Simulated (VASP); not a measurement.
VASP runs on Hf (space group P6_3/mmc) share one base input (PBE GGA, plane waves, VASP's PBE PAW potentials (set 64)) and change the settings named in each case.

### KPOINTS
```
K-points
0
G
 16 16 9
```

**POSCAR**
```
Hf
1.0
  3.2201540000   0.0000000000   0.0000000000
 -1.6100770000   2.7887350000   0.0000000000
  0.0000000000   0.0000000000   5.0889320000
Hf
2
Cartesian
 -0.0000016101   1.8591575962   1.2722330000
  1.6100786101   0.9295774038   3.8166990000
```

**INCAR**
```
ALGO = Normal
EDIFF = 1E-6
ENCUT = 300
GGA = PE
ISIF = 2
ISMEAR = 0
LASPH = .True.
LCHARG = .False.
LMAXMIX = 6
LREAL = .False.
LWAVE = .False.
NELM = 100
PREC = Accurate
SIGMA = 0.136
SYSTEM = Hf
```

POTCAR, in this order: Hf_pv (PBE.64 set). Program: vasp_std.

```json
[
 {"change": "base run", "E(σ→0) (eV/atom)": "-9.9194", "pressure (GPa)": "-2.22", "−TS (eV)": "-0.0142"},
 {"change": "GGA = PS", "E(σ→0) (eV/atom)": "-10.4750", "pressure (GPa)": "-6.45", "−TS (eV)": "-0.0144"},
 {"change": "GGA_COMPAT = .FALSE., LNONCOLLINEAR = .TRUE., LSORBIT = .TRUE., MAGMOM = 0.0 0.0 0.0 0.0 0.0 0.0, program vasp_ncl", "E(σ→0) (eV/atom)": "-10.5987", "pressure (GPa)": "-2.52", "−TS (eV)": "-0.0146"},
 {"change": "KPOINTS 3×3×2 Γ-centred mesh", "E(σ→0) (eV/atom)": "-9.9476", "pressure (GPa)": "-2.55", "−TS (eV)": "-0.0047"}
]
```
 Energies of different potentials or functionals have different zeros.  Unless said otherwise, spin-orbit coupling is left out, though it shifts the bands of the heavy elements here. At 300 eV the pressure can carry a Pulay error.

Left out are runs that ran out of time, are held back, or changed the cell or the kind of run, fixed moments of cells without a moment, rows past the twelfth, gaps on odd meshes, pressures of charged cells and columns that move by less than the noise.

The structure comes from a computed database's Hf entry; how it stands against other phases isn't given here. The cell was not relaxed at this level, its lattice was scaled by up to 2.5 %.
